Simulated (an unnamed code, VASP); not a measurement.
**LaBi: VASP beside the unnamed code**

Aim: how closely do two programs agree when they are given the same cell, functional and k mesh? Of the first pair: The structure shown is the start of the unnamed-code relaxation below; VASP solves that cell, so the two are compared at the walk's first step.

Program: the unnamed code. Level of theory: plane waves, with VASP 6.6.1 beside it; PBE. Results are calculated unless marked as measured.

**1. The starting structure**

The cell holds 2 atoms: 1 La and 1 Bi. Cell: a = 5.650 Å, b = 5.650 Å, c = 28.000 Å, α = 90.0°, β = 90.0°, γ = 120.0°. Vacuum lies along c.

**2. The unnamed code: relaxation, PBE**

The unnamed code runs on its default PAW (the set named soft_2) files.

The two programs are compared at the cell with which this relaxation starts, whose forces are those of its first step.

input.yaml reads:

```yaml
crystal:
  lattice:
    - [5.6504493963, 0.0, 0.0]
    - [-2.8252246982, 4.89343272, 0.0]
    - [0.0, 0.0, 28.0]
  atoms:
    - { symbol: La, position: [0.3333333333, 0.6666666667, 0.4928571429] }
    - { symbol: Bi, position: [0.6666666667, 0.3333333333, 0.5071428571] }
  periodic: [true, true, false]
kpoints:
  mp_grid: { grid: [6, 6, 1] }
hamiltonian:
  xc: pbe
scf:
  occupations: { method: fermi_dirac, width: 0.02 }
relax:
  f_tol: 0.01
  max_steps: 100
  cell: {}
output:
  write_density: true
  write_potential: true
  elf: true
  volumetric_format: npy
```

Started as:

```sh
$ dft run input.yaml --threads 4 --pin off --max-ram 13824MiB --backend cpu --events-out ev --progress --plain --runs-dir out
```

Numbers of over 12 decimals in the logs are rounded to 6 here.

Output:

```text
Engine: dft, aarch64-unknown-linux-gnu
Pseudopotentials: kind: paw
Pseudopotential: La, paw, valence charge 11, recommended cutoff 420 eV (normal), La.paw
Pseudopotential: Bi, paw, valence charge 15, recommended cutoff 420 eV (normal), Bi.paw
Functional definition: PBE
  parameter kappa = 0.804
  parameter beta = 0.066725
  exchange = pbe_x(kappa = kappa, mu = beta*pi^2/3)
  correlation = pbe_c(beta = beta)
Crystal: 2 atoms, lattice volume = 774.203 Å³
Basis set: ecut = 420 eV, 15141 PW (Γ), exchange–correlation on 80×80×384 points (8 copies of the dense FFT grid, shifted against one another)
Bands: 17, of which v1, the nominal top of the filled ones, is band 13 counted from 1 (12 counted from 0)
Symmetry: 6 space group operations
Space group: P3m1 (ITA 156), of the structure as read, at distance tolerance 9.2e-5 Å
k-points: 7 of 36 (time reversal used)
Non-local potential: La, projectors of the file, l = 0: 3, l = 1: 2, l = 2: 2, l = 3: 3
Non-local potential: Bi, projectors of the file, l = 0: 2, l = 1: 2, l = 2: 2, l = 3: 2
PAW form: soft (Blöchl's): semilocal exchange-correlation on the pseudo side does not see the compensation charge
PAW one-centre angular grid: La, 590 points (default); XC on 64 Gauss nodes
PAW one-centre angular grid: Bi, 590 points (default); XC on 64 Gauss nodes
Initial density: superposition of atomic densities (neutral atoms: chi_scale 0, normalization atom), corrected by the library's trained network
Initial wavefunctions: pseudopotential atomic-orbital guess
Functional: x = pbe(κ = 0.804, μ = 0.219515), c = pbe(β = 0.066725)
SCF iter   1: F=—  HF=-18646.399182 eV  |F-HF|=—  |Δ(HF+E_count)|=         —  Δρ=1.42e-3  dr2=3.54e-2  ethr=1.77e-3  ⟨swp⟩=7.0  Hψ=704  notcnv=0
preconditioner: auto → Resta (q_TF=auto, 1.550 Å⁻¹)  ε∞=3.7  [insulator: Δε(μ)=1.304 eV  Ē_g=2.004 eV  σ=0.020 eV  W_gap=1.00  n_scr=54 (ndim 8)  ℏωp=3.3 eV  f_vac=0.801  D(μ)=0.00/eV (n_scr^D=0)  ε∞_Penn≈3.7  vacuum switching on, ρ_ref=2.9e-4 e/Å³]
SCF iter   2: F=—  HF=-18646.397684 eV  |F-HF|=—  |Δ(HF+E_count)|=   1.50e-3  Δρ=7.56e-4  dr2=9.38e-3  ethr=1.36e-4  ⟨swp⟩=4.4  Hψ=366  notcnv=0
SCF iter   3: F=—  HF=-18646.397336 eV  |F-HF|=—  |Δ(HF+E_count)|=   3.49e-4  Δρ=3.43e-4  dr2=1.69e-3  ethr=3.61e-5  ⟨swp⟩=5.6  Hψ=246  notcnv=0  defer=2
SCF iter   4: F=—  HF=-18646.399237 eV  |F-HF|=—  |Δ(HF+E_count)|=   1.90e-3  Δρ=1.05e-4  dr2=2.51e-4  ethr=6.50e-6  ⟨swp⟩=4.0  Hψ=270  notcnv=0
SCF iter   5: F=—  HF=-18646.399513 eV  |F-HF|=—  |Δ(HF+E_count)|=   2.75e-4  Δρ=3.83e-5  dr2=5.15e-5  ethr=9.66e-7  ⟨swp⟩=4.1  Hψ=283  notcnv=0
SCF iter   6: F=—  HF=-18646.399626 eV  |F-HF|=—  |Δ(HF+E_count)|=   1.14e-4  Δρ=2.01e-5  dr2=7.83e-6  ethr=1.98e-7  ⟨swp⟩=2.9  Hψ=199  notcnv=0
SCF iter   7: F=—  HF=-18646.399620 eV  |F-HF|=—  |Δ(HF+E_count)|=   6.92e-6  Δρ=8.16e-6  dr2=2.12e-6  ethr=3.01e-8  ⟨swp⟩=3.0  Hψ=219  notcnv=0
SCF iter   8: F=—  HF=-18646.399618 eV  |F-HF|=—  |Δ(HF+E_count)|=   1.19e-6  Δρ=2.76e-6  dr2=1.25e-7  ethr=8.16e-9  ⟨swp⟩=2.6  Hψ=185  notcnv=0
SCF iter   9: F=-18646.399618 eV  HF=-18646.399618 eV  |F-HF|=7.97e-10  |Δ(HF+E_count)|=   1.80e-8  Δρ=7.88e-7  dr2=8.78e-9  ethr=3.85e-10  ⟨swp⟩=15.3  Hψ=1078  notcnv=0
SCF 1 converged in 9 iterations: F = -18646.399618 eV  dr2 = 8.78e-9
  greatest PAW one-centre occupation: 0.986 electrons in one spin orbital (limit 2), on the Bi atom at site 1 (counted from 0), in its partial waves of l = 2
relax step   1: F+E_penalty+E_count = -18646.39961829 eV  Δ(F+E_penalty+E_count) = +0.000e0 eV  max|allowed force component| = 2.967e-1 eV/Å  Δτ_max = 0.0000 Å  P = -1.929 N/m  Ω = 774.203 Å³  fix = [c, alpha, beta]  reactions: c -0.000 N/m  (9 SCF iters, dr2 threshold 1.00e-7 eV, accepted)
[...]
relax step   4: F+E_penalty+E_count = -18646.59445978 eV  Δ(F+E_penalty+E_count) = -2.053e-2 eV  max|allowed force component| = 1.138e-3 eV/Å  Δτ_max = 0.0372 Å  P = -0.000 N/m  Ω = 708.476 Å³  energy of the carried Pulay correction = +5.562e-4 eV  fix = [c, alpha, beta]  reactions: c -0.000 N/m  (8 SCF iters, dr2 threshold 2.00e-7 eV, accepted)
[...]
relax step   5: F+E_penalty+E_count = -18646.59382157 eV  Δ(F+E_penalty+E_count) = +6.382e-4 eV  max|allowed force component| = 1.125e-3 eV/Å  Δτ_max = 0.0000 Å  P = +0.001 N/m  Ω = 708.476 Å³  fix = [c, alpha, beta]  reactions: c +0.000 N/m  stress off target by 6.37e-4 N/m on what of the cell is left free  SCF on the basis re-selected at this cell (its energy is not comparable with the rows above)  (7 SCF iters)
basis re-selected at this cell: Δ(F+E_penalty+E_count) = +6.382e-4 eV, ΔP = +0.001 N/m vs the last step (what re-selecting the basis moved, of the pressure what is left beyond the Pulay correction that the steps carried, after the strain that the cell walked since its last selection, with what the two solves' SCF thresholds leave and, on support functions, any second-order correction that the steps lacked; it is no m [...]
WARN: The output density's exchange-correlation potential varies sharply where the density is thin. Do not read a vacuum level from v_tot or v_xc, or from such a field of the output density. On a cell that repeats whose density bears no net charge and no dipole along the vacuum's axis use v_es (v_loc + v_h of the components); under efield.dipole_correction with no amplitude use v_es + v_field, which holds any externa [...]
SCF converged after 7 iterations
Free energy (F): -18646.593822 eV
Harris-Foulkes:  -18646.593822 eV  (|F-HF|=3.17e-10)
Internal energy: -18646.593822 eV  (E = F + TS)
E sigma→0 (E₀):  -18646.593822 eV
Fermi energy:    -3.348733 eV
--- Per-component energies (eV) ---
  E_band       = -500.403929
  E_kinetic    = 493.478900
  E_local      = -17522.682735  (includes V_loc(G=0)·N_el)
  E_nonlocal   = 654.341153
  E_hartree    = 8256.865619
  E_xc         = -287.605522
  E_vxc        = -287.952350  (∫ρ·V_xc dr)
  E_paw        = -16081.352966  (= ΣΔE_a)
  E_vpaw       = -351.319565  (= ΣTr[D̂ρ^β])
  E_aug_tail   = -0.000436  (compensation charges beyond the density's cutoff)
  E_ewald      = 5840.362165
  E_smearing   = -0.000000  (= −TS)
  E_closure    = 0.000000  (closes the sum)
  Σ components = -18646.593822   (vs F -18646.593822, Δ=0.00e0)
--- Forces (eV/Å), atoms counted from 1 ---
  atom   1  La     0.00000000     0.00000000     0.00112560
  atom   2  Bi     0.00000000     0.00000000    -0.00112371
  max |Σ_I F_I| component: 1.88e-6 eV/Å
--- 2D stress c σ (N/m, compression-positive) ---
        0.000637       0.000000      -0.000000
        0.000000       0.000637      -0.000000
       -0.000000      -0.000000       0.000000
  P = ½ c Tr σ = 0.0006 N/m
--- Band table (eV; the first three rows and the last of 7) ---
  k-point 0: bands = [... 9 lower, -13.1718, -4.9636, -4.9636, -4.1411, -2.7302, -2.2814, -2.2814, -2.2732]
  k-point 1: bands = [... 9 lower, -13.0808, -5.0892, -4.7734, -4.2309, -2.5778, -2.3016, -2.2950, -2.2809]
  k-point 2: bands = [... 9 lower, -12.8977, -5.1836, -4.3785, -4.3067, -2.3472, -2.3220, -2.3000, -2.2763]
  k-point 6: bands = [... 9 lower, -12.7564, -4.9954, -4.4345, -4.0129, -2.4303, -2.4099, -2.3150, -2.2968]
--- Relaxed structure (4 steps of the walk, 4 accepted, 1 SCFs on fresh bases) ---
  F+E_penalty+E_count = -18646.59382157 eV   max|allowed force component| = 1.125e-3 eV/Å   (the final SCF, on the basis selected at the relaxed cell)
  cell:  # Å, volume = 708.4763 Å³
    - [5.405282, 2.7615155332253076e-11, 0]
    - [-2.702641, 4.681111, 0]
    - [0, 0, 28.0]
  atoms:
    - { symbol: La, position: [0.333333, 0.666667, 0.499651] }
    - { symbol: Bi, position: [0.666667, 0.333333, 0.500349] }
```

Run time: 17 s. Hardware: 4 threads of Arm Neoverse V1, shared host; peak memory 0.91 GiB.

**3. VASP: single point, PBE, start cell, pair 1**

The same cell, functional, mesh and smearing now go to VASP, with its own data sets.

Lines of VASP's logs that name or quote its potential files are left out.

INCAR reads:

```
SYSTEM = LaBi
PREC = Accurate
ENCUT = 400
EDIFF = 1E-06
NELM = 200
ISMEAR = -1
SIGMA = 0.02
LREAL = .FALSE.
ALGO = Normal
GGA = PE
NBANDS = 19
LASPH = .TRUE.
LORBIT = 11
LWAVE = .FALSE.
LCHARG = .FALSE.
ISIF = 2
LDIPOL = .TRUE.
IDIPOL = 3
DIPOL = 0.5 0.5 0.5
LVHAR = .TRUE.
GGA_COMPAT = .FALSE.
EFERMI = MIDGAP
LMAXMIX = 6
NELMDL = -8
```

POSCAR reads:

```
LaBi
1.0
    5.6504490000      0.0000000000      0.0000000000
   -2.8252250000      4.8934330000      0.0000000000
    0.0000000000      0.0000000000     28.0000000000
La Bi
1 1
Direct
    0.3333333242      0.6666665304      0.4928571429
    0.6666666575      0.3333331971      0.5071428571
```

KPOINTS reads:

```
Automatic mesh
0
Gamma
6 6 1
0 0 0
```

Potentials, in the order of the species: La and Bi_d (PBE family, release 64).

Started as:

```sh
$ mpirun -np 1 vasp_std
```

Output:

```text
[banner, memory and clock lines left out]
running    1 mpi-ranks, on    1 nodes
 distrk:  each k-point on    1 cores,    1 groups
 distr:  one band on    1 cores,    1 groups

 POSCAR found type information on POSCAR LaBi
 POSCAR found :  2 types and       2 ions
 LDA part: xc-table for (Slater+PW92), standard interpolation
 POSCAR, INCAR and KPOINTS ok, starting setup
 FFT: planning ... GRIDC
 FFT: planning ... GRID_SOFT
 FFT: planning ... GRID
 WAVECAR not read
 entering main loop
       N       E                     dE             d eps       ncg     rms          rms(c)
DAV:   1     0.239013783067E+03    0.23901E+03   -0.84052E+03   354   0.747E+02
DAV:   2     0.335750134202E+02   -0.20544E+03   -0.20274E+03   420   0.268E+02
DAV:   3    -0.552815412923E+01   -0.39103E+02   -0.38605E+02   310   0.125E+02
DAV:   4    -0.910538548078E+01   -0.35772E+01   -0.35633E+01   476   0.428E+01
DAV:   5    -0.932197675900E+01   -0.21659E+00   -0.21649E+00   412   0.712E+00
DAV:   6    -0.934341461997E+01   -0.21438E-01   -0.21437E-01   532   0.227E+00
DAV:   7    -0.934404533665E+01   -0.63072E-03   -0.63070E-03   420   0.389E-01
DAV:   8    -0.934409685688E+01   -0.51520E-04   -0.51520E-04   532   0.125E-01    0.332E+00
DAV:   9    -0.871668945917E+01    0.62741E+00   -0.13901E+00   484   0.484E+00    0.190E+00
DAV:  10    -0.853541135695E+01    0.18128E+00   -0.53373E-01   499   0.519E+00    0.102E+00
DAV:  11    -0.852464147286E+01    0.10770E-01   -0.67416E-02   521   0.168E+00    0.619E-01
DAV:  12    -0.852234221980E+01    0.22993E-02   -0.29919E-02   438   0.119E+00    0.152E-01
DAV:  13    -0.852147160586E+01    0.87061E-03   -0.68237E-03   444   0.408E-01    0.909E-02
DAV:  14    -0.852214488652E+01   -0.67328E-03   -0.31870E-03   476   0.210E-01    0.482E-02
[...]
DAV:  20    -0.852579384128E+01   -0.11241E-03   -0.13629E-05   364   0.127E-02    0.194E-03
DAV:  21    -0.852585435253E+01   -0.60511E-04   -0.38853E-06   364   0.977E-03    0.933E-04
DAV:  22    -0.852588757311E+01   -0.33221E-04   -0.16476E-06   356   0.420E-03    0.560E-04
DAV:  23    -0.852591691900E+01   -0.29346E-04   -0.19859E-06   364   0.404E-03    0.269E-04
DAV:  24    -0.852592641389E+01   -0.94949E-05   -0.46049E-07   356   0.263E-03    0.171E-04
DAV:  25    -0.852592939983E+01   -0.29859E-05   -0.78821E-08   364   0.193E-03    0.781E-05
DAV:  26    -0.852593099795E+01   -0.15981E-05   -0.60063E-08   340   0.148E-03    0.541E-05
DAV:  27    -0.852593137024E+01   -0.37229E-06   -0.15286E-08   364   0.134E-03
   1 F= -.85259314E+01 E0= -.85259314E+01  d E =-.130427E-13
```

Parts of OUTCAR (step 3):

```text
ion  position               nearest neighbor table
   1  0.333  0.667  0.493-   2 3.29   2 3.29   2 3.29
   2  0.667  0.333  0.507-   1 3.29   1 3.29   1 3.29

  LATTYP: Found a hexagonal cell.
 ALAT       =     5.6504490000
 C/A-ratio  =     4.9553584149

 Subroutine GETGRP returns: Found  6 space group operations
 (whereof  6 operations were pure point group operations)

The static configuration has the point symmetry C_3v.

 Found      7 irreducible k-points:

   k-points           NKPTS =      7   k-points in BZ     NKDIM =      7   number of bands    NBANDS=     19

   dimension x,y,z NGX =    40 NGY =   40 NGZ =  192
   dimension x,y,z NGXF=    80 NGYF=   80 NGZF=  384

   ENCUT  =  400.0 eV  29.40 Ry    5.42 a.u.   9.21  9.21 45.66*2*pi/ulx,y,z

   NELECT =      26.0000    total number of electrons

 k-points in reciprocal lattice and weights: Automatic mesh
   0.00000000  0.00000000  0.00000000       0.028
   0.16666667  0.00000000  0.00000000       0.167
   0.33333333  0.00000000  0.00000000       0.167
   0.50000000  0.00000000  0.00000000       0.083
   0.16666667  0.16666667  0.00000000       0.167
   0.33333333  0.16666667  0.00000000       0.333
   0.33333333  0.33333333  0.00000000       0.056

 dipolmoment           0.000000      0.000000      0.153575 electrons x Angstroem

 average (electrostatic) potential at core
       1-107.9409       2-112.0256

 E-fermi :  -2.4865

 k-point     1 :       0.0000    0.0000    0.0000
  band No.  band energies     occupation
    ...
      9     -19.9528      2.00000
     10     -12.0112      2.00000
     11      -3.7910      2.00000
     12      -3.7910      2.00000
     13      -3.1232      2.00000
     14      -1.8691      0.00000
     15      -1.6189      0.00000
     16      -1.6189      0.00000
     17      -1.5945      0.00000
     18      -1.5944      0.00000
    ...

 k-point     2 :       0.1667    0.0000    0.0000
  band No.  band energies     occupation
    ...
      9     -19.9574      2.00000
     10     -11.9589      2.00000
     11      -3.9301      2.00000
     12      -3.6497      2.00000
     13      -3.1393      2.00000
     14      -1.7339      0.00000
     15      -1.6295      0.00000
     16      -1.6243      0.00000
     17      -1.6171      0.00000
     18      -1.5881      0.00000
    ...

 k-point     3 :       0.3333    0.0000    0.0000
  band No.  band energies     occupation
    ...
      9     -19.9665      2.00000
     10     -11.8538      2.00000
     11      -4.0613      2.00000
     12      -3.3137      2.00000
     13      -3.1874      2.00000
     14      -1.6553      0.00000
     15      -1.6365      0.00000
     16      -1.6123      0.00000
     17      -1.5811      0.00000
     18      -1.5786      0.00000
    ...

  Total       -3.3964305     -3.3964313     -0.1495261      0.0000003      0.0000000     -0.0000000
  in kB       -7.0287594     -7.0287612     -0.3094374      0.0000007      0.0000000     -0.0000000
  external PRESSURE =      -4.7889860 kB  Pullay stress =       0.0000000 kB

  energy-cutoff  :      400.00
  volume of cell :      774.20
      direct lattice vectors                 reciprocal lattice vectors
     5.650449000  0.000000000  0.000000000     0.176977086  0.102177773  0.000000000
    -2.825225000  4.893433000  0.000000000     0.000000000  0.204355511  0.000000000
     0.000000000  0.000000000 28.000000000     0.000000000  0.000000000  0.035714286

 POSITION                                       TOTAL-FORCE (eV/Angst)
 -----------------------------------------------------------------------------------
      0.00000      3.26229     13.80000        -0.000000      0.000000      0.299752
      2.82522      1.63114     14.20000         0.000000     -0.000000     -0.299752
 -----------------------------------------------------------------------------------
    total drift:                               -0.000771      0.001523     -0.000818

  FREE ENERGIE OF THE ION-ELECTRON SYSTEM (eV)
  ---------------------------------------------------
  free  energy   TOTEN  =        -8.5259313702 eV

  energy  without entropy=       -8.5259313702  energy(sigma->0) =       -8.52593137

 vacuum level on the upper side and lower side of the slab         1.519         0.514

 total charge
# of ion       s       p       d       f       tot
--------------------------------------------------
    1        2.013   5.621   0.622   0.147   8.404
    2        1.444   1.617   9.869   0.000  12.931
--------------------------------------------------
tot          3.458   7.238  10.492   0.147  21.335

[... 3 further parts left out ...]
```

**4. Comparison**

Known differences besides the potentials themselves: the unnamed code cuts the interaction across the vacuum, VASP repeats the sheet with a dipole correction (LDIPOL); the cutoff is 420 eV in the unnamed code and 400 eV in VASP. Total energies have different zeros and are not compared.

Forces (eV/Å; atoms numbered as in POSCAR):

```tsv
atom	unnamed code x, y, z	VASP x, y, z
La1	0.000, 0.000, 0.297	0.000, 0.000, 0.300
Bi2	0.000, 0.000, -0.297	0.000, 0.000, -0.300
```

The forces differ by 1.7 meV/Å r.m.s., which is 1.0 % of the r.m.s. force of 0.173 eV/Å (both taken over all components). Where the cell holds vacuum, a pressure given here is an average over it and none of the material.

**5. The unnamed code: relaxation, PBE**

This run makes the geometry at which the two programs are then compared.

The structure compared here is the end of the unnamed-code relaxation.

This is the run of step 2 again, met here at its other cell.

**6. VASP: single point, PBE, relaxed cell, pair 2**

The same cell, functional, mesh and smearing now go to VASP, with its own data sets.

INCAR is that of step 3.

POSCAR reads:

```
LaBi
1.0
    5.4052815204      0.0000000000      0.0000000000
   -2.7026407602      4.6811111113      0.0000000000
    0.0000000000      0.0000000000     28.0000000000
La Bi
1 1
Direct
    0.3333333333      0.6666666667      0.4996506154
    0.6666666666      0.3333333334      0.5003493846
```

KPOINTS is that of step 3.

Started as:

```sh
$ mpirun -np 1 vasp_std
```

Output:

```text
[... set-up lines as in an earlier step ...]
 entering main loop
       N       E                     dE             d eps       ncg     rms          rms(c)
DAV:   1     0.237513424992E+03    0.23751E+03   -0.86943E+03   373   0.759E+02
DAV:   2     0.272710322181E+02   -0.21024E+03   -0.20676E+03   420   0.271E+02
DAV:   3    -0.622689318308E+01   -0.33498E+02   -0.33138E+02   308   0.123E+02
DAV:   4    -0.941687097996E+01   -0.31900E+01   -0.31786E+01   492   0.403E+01
[...]
DAV:  24    -0.872375769064E+01   -0.88642E-05   -0.36167E-07   364   0.260E-03    0.136E-04
DAV:  25    -0.872375906330E+01   -0.13727E-05   -0.29831E-08   348   0.114E-03    0.988E-05
DAV:  26    -0.872375966692E+01   -0.60362E-06   -0.79934E-09   364   0.118E-03
   1 F= -.87237597E+01 E0= -.87237597E+01  d E =-.292516E-14
```

Parts of OUTCAR (step 6):

```text
  Total       -0.0681588     -0.0681588     -0.0325560      0.0000000      0.0000000      0.0000000
  in kB       -0.1541371     -0.1541371     -0.0736234      0.0000000      0.0000000      0.0000000
  external PRESSURE =      -0.1272992 kB  Pullay stress =       0.0000000 kB

 POSITION                                       TOTAL-FORCE (eV/Angst)
 -----------------------------------------------------------------------------------
     -0.00000      3.12074     13.99022         0.000000     -0.000000      0.000162
      2.70264      1.56037     14.00978        -0.000000      0.000000     -0.000162
 -----------------------------------------------------------------------------------
    total drift:                                0.000001     -0.000001     -0.001993

  FREE ENERGIE OF THE ION-ELECTRON SYSTEM (eV)
  ---------------------------------------------------
  free  energy   TOTEN  =        -8.7237596669 eV

  energy  without entropy=       -8.7237596669  energy(sigma->0) =       -8.72375967

[... 1 part as in an earlier step ...]

[... 2 further parts left out ...]
[key lines of the parts left out:]
E-fermi :  -2.2689
```

**7. Side by side**

The two programs side by side:

```tsv
quantity	unnamed code	VASP	difference
gap on the k mesh (eV)	1.267	1.273	-0.006
```

A gap on the mesh is an upper bound, since the band edges may lie between its points; neither run holds spin-orbit coupling, which can move the band edges of a compound of Bi. Where the cell holds vacuum, a pressure given here is an average over it and none of the material.

**8. Outcome**

```yaml
r_m_s_force_difference_single_point_pbe_start_cell_pair_1: 1.7 meV/Å
difference_in_gap_on_the_k_mesh_single_point_pbe_relaxed_cell_pair_2: -0.0058 eV
```

The r.m.s. force difference is 1.7 meV/Å (single point, PBE, start cell, pair 1), within the 12 meV/Å picked in this series as the mark of a large difference. Such differences can come from data sets, numerical settings and the points named under the comparisons, not from the functional's error against experiment.

[Lines on the potential files, build, host, timing and source positions are cut from VASP's logs without a mark.]

[Logs are printed without paths, hosts, clocks, repeated set-up lines and the standing remarks that a program may print on its own settings, such as how far it seeks lower states.]

[Hosts, paths, dates, database ids (printed as entryN), source tags and the programs' standing remarks are cut or masked in the printed files.]

[VASP runs that did not converge can be left out without a line of their own.]
